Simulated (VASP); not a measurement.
Consider the following.

```
CoSc
1.0
    3.14226     0.00000     0.00000
    0.00000     3.14226     0.00000
    0.00000     0.00000     3.14226
Sc Co
1 1
Direct
  0.50000   0.50000   0.50000
  0.00000   0.00000   0.00000
```

Level of theory: r2SCAN meta-GGA, VASP's PBE PAW potentials (set 64) (plane waves; VASP 6.6.1). Run with 480 eV cut-off, 10×10×10 Γ-centred mesh, first-order Methfessel-Paxton smearing of 0.10 eV, potentials Sc_sv Co.

Energy and stress use the plane-wave basis of the starting cell. The run has a spin-polarised start.

Problem. The ions, cell shape and volume at an external pressure of 20.0 GPa are relaxed. Which structure does the run end with?

Solution. 
```
CoSc
1.0
    2.97992     0.00000     0.00000
    0.00000     2.97992     0.00000
    0.00000     0.00000     2.97992
Sc Co
1 1
Cartesian
  1.48996   1.48996   1.48996
  0.00000   0.00000   0.00000
```
Space group Pm-3m (221), at a tolerance of 0.03 Å. The cell ends with 0.00 μB, on the sites 0.00 0.00 μB.

Problem. How do energy and volume change from the first to the last step?

Solution. The energy (σ→0) changes by +161.0 meV/atom and the volume by -14.7 %, in 5 ionic steps.

The structure comes from a computed database's ScCo entry (Pm-3m); how it stands against other phases isn't given here. This run relaxes it under an external pressure of 20 GPa. Symmetry was kept, so distortions that lower it aren't found.
